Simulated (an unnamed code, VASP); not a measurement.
# SiPbS3 in two plane-wave programs

One calculation is typed for both programs; each brings its own data sets. How far apart do they land? The cell is generated by rule, not measured, and may not be a known phase. The cell is taken from a series of runs on this material, whose earlier steps may have relaxed, scaled, displaced or heated it; both programs get it as it stands.

Calculated with the unnamed code; plane waves, with VASP 6.6.1 beside it; PBEsol.

The structure was built from a prototype and need not be the compound's stable phase.

## 1. Set-up

Symmetry: I4/mcm, No. 140, tetragonal system. Conventional cell: a = 6.477 Å, b = 6.477 Å, c = 18.319 Å, α = 90.00°, β = 90.00°, γ = 90.00°. Nearest to Pb lie 8 S at 2.94 to 3.24 Å. Nearest to Si lie 6 S at 2.29 to 2.33 Å. Nearest to S lie 2 Si at 2.33 Å and 2 Pb at 2.94 Å. Nearest to S lie 2 Si at 2.29 Å and 4 Pb at 3.24 Å. Nearest to S lie 2 Si at 2.29 Å and 4 Pb at 3.24 Å. Farther neighbours and most contacts between anions are not listed.

## 2. VASP: relaxation of cell and atoms, PBEsol

The relaxed volume is the usual yardstick between codes: in a stiff, nearly cubic crystal its relative difference is about their pressure difference at one cell divided by the bulk modulus.

Lines of VASP's logs that name or quote its potential files are left out.

File INCAR:

```
SYSTEM = SiPbS3
PREC = Accurate
ENCUT = 500
EDIFF = 1E-07
NELM = 120
ISMEAR = 1
SIGMA = 0.2
LREAL = .FALSE.
ALGO = Normal
GGA = PS
NBANDS = 92
LORBIT = 11
LWAVE = .FALSE.
LCHARG = .FALSE.
ISIF = 3
IBRION = 2
NSW = 80
EDIFFG = -0.005
LASPH = .TRUE.
GGA_COMPAT = .FALSE.
NELMIN = 4
EFERMI = MIDGAP
KPAR = 4
```

File POSCAR:

```
SiPbS3
1.0
    0.0000000000     -4.5798390000     -4.5798390000
    0.0000000000     -4.5798390000      4.5798390000
   -9.1596780000     -4.5798390000      0.0000000000
Pb Si S
4 4 12
Direct
    0.7500000000      0.7500000000      0.5000000000
    0.2500000000      0.2500000000      0.5000000000
    0.5000000000      0.5000000000      0.0000000000
    0.0000000000      0.0000000000      0.0000000000
    0.3750000000      0.8750000000      0.2500000000
    0.8750000000      0.3750000000      0.2500000000
    0.1250000000      0.6250000000      0.7500000000
    0.6250000000      0.1250000000      0.7500000000
    0.5758716082      0.5758716082      0.2500000000
    0.1741283918      0.1741283918      0.2500000000
    0.4241283918      0.4241283918      0.7500000000
    0.8258716082      0.8258716082      0.7500000000
    0.6741283918      0.0758716082      0.2500000000
    0.0758716082      0.6741283918      0.2500000000
    0.3258716082      0.9241283918      0.7500000000
    0.9241283918      0.3258716082      0.7500000000
    0.2500000000      0.7500000000      0.5000000000
    0.7500000000      0.2500000000      0.5000000000
    0.0000000000      0.5000000000      0.0000000000
    0.5000000000      0.0000000000      0.0000000000
```

File KPOINTS:

```
Automatic mesh
0
Gamma
6 6 6
0 0 0
```

PAW data sets: Pb_d, Si and S (PBE family, release 64).

Started as:

```sh
$ mpirun -np 4 vasp_std
```

Numbers of over 12 decimals in the logs are rounded to 6 here.

The program printed:

```text
[banner, memory and clock lines left out]
running    4 mpi-ranks, on    1 nodes
 distrk:  each k-point on    1 cores,    4 groups
 distr:  one band on    1 cores,    1 groups

 POSCAR found type information on POSCAR PbSiS
 POSCAR found :  3 types and      20 ions
|                                                                             |
|               ----> ADVICE to this user running VASP <----                  |
|                                                                             |
|     You have a (more or less) 'large supercell' and for larger cells it     |
|     might be more efficient to use real-space projection operators.         |
|     Therefore, try LREAL= Auto in the INCAR file.                           |
|     Mind: For very accurate calculation, you might also keep the            |
|     reciprocal projection scheme (i.e. LREAL=.FALSE.).                      |
|                                                                             |

|                                                                             |
|               ----> ADVICE to this user running VASP <----                  |
|                                                                             |
|     You enforced a specific xc type in the INCAR file but a different       |
|     [... a line on the potential file left out ...]
|     I HOPE YOU KNOW WHAT YOU ARE DOING!                                     |
|                                                                             |

 LDA part: xc-table for (Slater+PW92), standard interpolation
 POSCAR, INCAR and KPOINTS ok, starting setup
 FFT: planning ... GRIDC
 FFT: planning ... GRID_SOFT
 FFT: planning ... GRID
 WAVECAR not read
 entering main loop
       N       E                     dE             d eps       ncg     rms          rms(c)
DAV:   1     0.141427841112E+04    0.14143E+04   -0.60396E+04  5520   0.152E+03
DAV:   2     0.147334435902E+03   -0.12669E+04   -0.11970E+04  5760   0.391E+02
DAV:   3    -0.834094983867E+02   -0.23074E+03   -0.21600E+03  7304   0.181E+02
DAV:   4    -0.100101657169E+03   -0.16692E+02   -0.16301E+02  7368   0.488E+01
DAV:   5    -0.100747362374E+03   -0.64571E+00   -0.64302E+00  7576   0.952E+00    0.233E+01
DAV:   6    -0.978120646872E+02    0.29353E+01   -0.51527E+00  7592   0.113E+01    0.155E+01
DAV:   7    -0.977056258878E+02    0.10644E+00   -0.25836E+00  8256   0.530E+00    0.343E+00
DAV:   8    -0.976372467374E+02    0.68379E-01   -0.65475E-01  7408   0.351E+00    0.923E-01
DAV:   9    -0.976326943390E+02    0.45524E-02   -0.45836E-02  7336   0.891E-01    0.262E-01
DAV:  10    -0.976327848436E+02   -0.90505E-04   -0.33749E-03  7704   0.254E-01    0.132E-01
DAV:  11    -0.976328684976E+02   -0.83654E-04   -0.40022E-04  7376   0.716E-02    0.446E-02
DAV:  12    -0.976328703231E+02   -0.18255E-05   -0.26503E-05  7588   0.231E-02    0.220E-02
DAV:  13    -0.976328700653E+02    0.25787E-06   -0.71765E-06  6520   0.893E-03    0.965E-03
DAV:  14    -0.976328711401E+02   -0.10748E-05   -0.52777E-06  6904   0.640E-03    0.403E-03
DAV:  15    -0.976328702822E+02    0.85790E-06   -0.13797E-06  7280   0.569E-03    0.179E-03
DAV:  16    -0.976328701873E+02    0.94909E-07   -0.13585E-07  3812   0.130E-03
   1 F= -.97632870E+02 E0= -.97632125E+02  d E =-.976329E+02
[... from here on, the cycles between the ionic steps are left out ...]
   2 F= -.97974799E+02 E0= -.97979790E+02  d E =-.341929E+00
  12 F= -.98625428E+02 E0= -.98635903E+02  d E =-.137906E-01
  13 F= -.98626441E+02 E0= -.98636872E+02  d E =-.101309E-02
  14 F= -.98626461E+02 E0= -.98636885E+02  d E =-.103333E-02
  15 F= -.98632111E+02 E0= -.98637715E+02  d E =-.565025E-02
  16 F= -.98632115E+02 E0= -.98637719E+02  d E =-.565381E-02
  17 F= -.98632178E+02 E0= -.98637791E+02  d E =-.628652E-04
  18 F= -.98632178E+02 E0= -.98637792E+02  d E =-.632202E-04
  19 F= -.98632254E+02 E0= -.98637879E+02  d E =-.758718E-04
 trial-energy change:   -0.000076  1 .order   -0.000077   -0.000088   -0.000065
 step:   3.4750(harm=  3.4750)  dis= 0.00200  next Energy=   -98.632345 (dE=-0.167E-03)
 bond charge predicted
       N       E                     dE             d eps       ncg     rms          rms(c)
DAV:   1    -0.986322034537E+02    0.50650E-04   -0.29687E-02  5588   0.605E-01    0.961E-02
DAV:   2    -0.986323677765E+02   -0.16432E-03   -0.29535E-03  7728   0.212E-01    0.428E-02
DAV:   3    -0.986323437306E+02    0.24046E-04   -0.76015E-05  7912   0.478E-02    0.362E-02
DAV:   4    -0.986323384964E+02    0.52342E-05   -0.22276E-05  7856   0.216E-02    0.136E-02
DAV:   5    -0.986323382396E+02    0.25679E-06   -0.35362E-06  8060   0.109E-02    0.308E-03
DAV:   6    -0.986323386609E+02   -0.42132E-06   -0.14032E-06  6832   0.549E-03    0.276E-03
DAV:   7    -0.986323388148E+02   -0.15388E-06   -0.10156E-07  3420   0.187E-03    0.125E-03
DAV:   8    -0.986323391617E+02   -0.34693E-06   -0.37074E-08  3224   0.237E-03    0.280E-04
DAV:   9    -0.986323391764E+02   -0.14623E-07   -0.24078E-08  3188   0.126E-03
  20 F= -.98632339E+02 E0= -.98637995E+02  d E =-.160912E-03
 curvature:  -1.78 expect dE=-0.700E-04 dE for cont linesearch -0.250E-06
 trial: gam= 0.52558 g(F)=  0.705E-06 g(S)=  0.385E-04 ort =-0.372E-05 (trialstep = 0.143E+01)
 search vector abs. value=  0.626E-04
 reached required accuracy - stopping structural energy minimisation
```

From OUTCAR (step 2):

```text
ion  position               nearest neighbor table
   1  0.750  0.750  0.500-  12 2.94  11 2.94  13 2.94  14 2.94  17 3.24  18 3.24  18 3.24  17 3.24

  LATTYP: Found a body centered tetragonal cell.
 ALAT       =     6.4768704273
 C/A-ratio  =     2.8284271247

 Subroutine GETGRP returns: Found 16 space group operations
 (whereof  8 operations were pure point group operations)

The static configuration has the point symmetry D_2h.
 The point group associated with its full space group is D_4h.

 Found     30 irreducible k-points:

   k-points           NKPTS =     30   k-points in BZ     NKDIM =     30   number of bands    NBANDS=     92

   dimension x,y,z NGX =    48 NGY =   48 NGZ =   80
   dimension x,y,z NGXF=    96 NGYF=   96 NGZF=  160

   ENCUT  =  500.0 eV  36.75 Ry    6.06 a.u.  11.81 11.81 18.67*2*pi/ulx,y,z

   NELECT =     144.0000    total number of electrons

 k-points in reciprocal lattice and weights: Automatic mesh
   0.00000000  0.00000000  0.00000000       0.005
   0.16666667  0.00000000  0.00000000       0.037
   0.33333333  0.00000000  0.00000000       0.037
   0.50000000  0.00000000  0.00000000       0.019
   0.16666667  0.16666667  0.00000000       0.037
   0.33333333  0.16666667  0.00000000       0.074
   0.50000000  0.16666667  0.00000000       0.074
  -0.33333333  0.16666667  0.00000000       0.074
  -0.16666667  0.16666667  0.00000000       0.019
[...]
-0.16666667 -0.16666667  0.33333333       0.019
   0.00000000  0.00000000  0.50000000       0.005

 average (electrostatic) potential at core
       1 -89.8916       2 -89.8916       3 -89.8770       4 -89.8770       5 -83.6387
       6 -83.6387       7 -83.6387       8 -83.6387       9 -84.5971      10 -84.5971
      11 -84.5971      12 -84.5971      13 -84.5971      14 -84.5971      15 -84.5971
      16 -84.5971      17 -84.1358      18 -84.1358      19 -84.1456      20 -84.1456

 E-fermi :   7.0709

 k-point     1 :       0.0000    0.0000    0.0000
  band No.  band energies     occupation
    ...
     69       6.0424      2.00000
     70       6.0424      2.00000
     71       6.1592      2.00000
     72       6.1592      2.00000
     73       7.1250      0.56049
     74       8.2740     -0.00000
     75       9.6380     -0.00000
     76       9.6753     -0.00000
     77       9.6777     -0.00000
     78      10.0872     -0.00000
    ...

 k-point     2 :       0.1667    0.0000    0.0000
  band No.  band energies     occupation
    ...
     68       5.8552      2.00000
     69       6.0013      2.00000
     70       6.0684      2.00000
     71       6.0842      2.00000
     72       6.1475      2.00000
     73       7.4100     -0.03749
     74       8.3561     -0.00000
     75       8.8872     -0.00000
     76       9.0731     -0.00000
     77       9.6850     -0.00000
    ...

 k-point     3 :       0.3333    0.0000    0.0000
  band No.  band energies     occupation
    ...
     68       5.9045      2.00000
     69       5.9920      2.00000
     70       6.1684      2.00000
     71       6.3022      2.00000
     72       6.3259      2.00000
     73       7.5225     -0.00637
     74       8.1096     -0.00000
     75       8.2531     -0.00000
     76       8.2630     -0.00000
     77       9.2956     -0.00000
    ...

  Total       -0.0075184      0.0892206      0.0892206      0.0000000      0.0000000      0.0000000
  in kB       -0.0315338      0.3742110      0.3742110      0.0000000      0.0000000      0.0000000
  external PRESSURE =       0.2389627 kB  Pullay stress =       0.0000000 kB

  energy-cutoff  :      500.00
  volume of cell :      382.00
      direct lattice vectors                 reciprocal lattice vectors
     0.000000000 -4.358888065 -4.358888065     0.049738433 -0.114708153 -0.114708153
     0.000000000 -4.358888065  4.358888065     0.049738433 -0.114708153  0.114708153
   -10.052588408 -4.358888065 -0.000000000    -0.099476867  0.000000000  0.000000000

 POSITION                                       TOTAL-FORCE (eV/Angst)
 -----------------------------------------------------------------------------------
     -5.02629     -8.71778     -0.00000        -0.000000     -0.000000      0.000000
     -5.02629     -4.35889     -0.00000        -0.000000     -0.000000      0.000000
     -0.00000     -4.35889     -0.00000        -0.000000     -0.000000      0.000000
     -0.00000     -0.00000      0.00000        -0.000000     -0.000000      0.000000
     -2.51569     -6.53833      2.17944         0.001663     -0.000000      0.000000
     -2.51569     -6.53833     -2.17944         0.001663     -0.000000      0.000000
     -7.53690     -6.53833      2.17944        -0.001663     -0.000000      0.000000
     -7.53690     -6.53833     -2.17944        -0.001663      0.000000      0.000000
     -2.50827     -5.95518     -0.00000         0.000664     -0.000070      0.000000
     -2.50827     -2.76259     -0.00000         0.000664      0.000070      0.000000
     -7.54432     -7.12148     -0.00000        -0.000664      0.000070      0.000000
     -7.54432    -10.31407     -0.00000        -0.000664     -0.000070      0.000000
     -2.50827     -4.35889     -2.76259         0.000664     -0.000000      0.000070
     -2.50827     -4.35889      2.76259         0.000664     -0.000000     -0.000070
     -7.54432     -8.71778      2.76259        -0.000664      0.000000     -0.000070
     -7.54432     -8.71778     -2.76259        -0.000664      0.000000      0.000070
     -5.02629     -6.53833      2.17944        -0.000000     -0.000000      0.000000
     -5.02629     -6.53833     -2.17944        -0.000000     -0.000000      0.000000
     -0.00000     -2.17944      2.17944        -0.000000     -0.000000      0.000000
     -0.00000     -2.17944     -2.17944        -0.000000     -0.000000      0.000000
 -----------------------------------------------------------------------------------
    total drift:                                0.000000     -0.000000      0.000000

  FREE ENERGIE OF THE ION-ELECTRON SYSTEM (eV)
  ---------------------------------------------------
  free  energy   TOTEN  =       -98.6323391764 eV

  energy  without entropy=      -98.6493056663  energy(sigma->0) =      -98.63799467

 reached required accuracy - stopping structural energy minimisation

 total charge
# of ion       s       p       d       tot
------------------------------------------
    1        1.469   0.478   9.847  11.794
    2        1.469   0.478   9.847  11.794
    3        1.466   0.481   9.849  11.796
    4        1.466   0.481   9.849  11.796
    5        0.710   0.728   0.000   1.438
    6        0.710   0.728   0.000   1.438
    7        0.710   0.728   0.000   1.438
    8        0.710   0.728   0.000   1.438
    9        1.345   2.370   0.000   3.715
   10        1.345   2.370   0.000   3.715
   11        1.345   2.370   0.000   3.715
   12        1.345   2.370   0.000   3.715
   13        1.345   2.370   0.000   3.715
   14        1.345   2.370   0.000   3.715
   15        1.345   2.370   0.000   3.715
   16        1.345   2.370   0.000   3.715
   17        1.343   2.325   0.000   3.668
   18        1.343   2.325   0.000   3.668
   19        1.345   2.320   0.000   3.665
   20        1.345   2.320   0.000   3.665
--------------------------------------------------
tot         24.848  33.076  39.393  97.318

[... 3 further parts left out ...]
```

The gap is under twice the smearing width, so the edge states are partly filled and the run can't tell a small gap from a semimetal. Methfessel-Paxton smearing is not meant for a cell with a gap. The run keeps the 16 symmetry operations of its start, so it cannot find a distortion of lower symmetry.

(Continued in part 2 of 2.)

[Lines on the potential files, build, host, timing and source positions are cut from VASP's logs without a mark.]

[Logs are printed without paths, hosts, clocks, repeated set-up lines and the standing remarks that a program may print on its own settings, such as how far it seeks lower states.]

[Hosts, paths, dates, database ids (printed as entryN), source tags and the programs' standing remarks are cut or masked in the printed files.]

[VASP runs that did not converge can be left out without a line of their own.]
